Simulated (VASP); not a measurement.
Energy against volume of VN (rock salt). Calculation: PBEsol GGA, VASP's PBE PAW potentials (set 64) (plane waves; VASP). Run with 520 eV cut-off, 15×15×15 Γ-centred mesh, first-order Methfessel-Paxton smearing of 0.10 eV, potentials V_sv N.

```json
[
 {"V (Å³/atom)": "8.210", "E (eV/atom)": "-10.27134"},
 {"V (Å³/atom)": "8.464", "E (eV/atom)": "-10.28022"},
 {"V (Å³/atom)": "8.718", "E (eV/atom)": "-10.27271"},
 {"V (Å³/atom)": "8.972", "E (eV/atom)": "-10.25122"}
]
```

Task: Fit these four points and predict the energy of the run at 7.956 Å³/atom.

Result: A cubic in V^(−2/3), the third-order Birch-Murnaghan form, passes through the four points with V0 = 8.47 Å³/atom and B0 = 343 GPa, and gives -10.2433 eV/atom there. The run gave -10.2432 eV/atom, +0.0 meV/atom from the fit; all five points give B0 = 343 GPa.

The compound is VN in the rock salt structure, which distorts at low temperature. It was relaxed first. The run is not spin-polarised, so no magnetic state was tried.
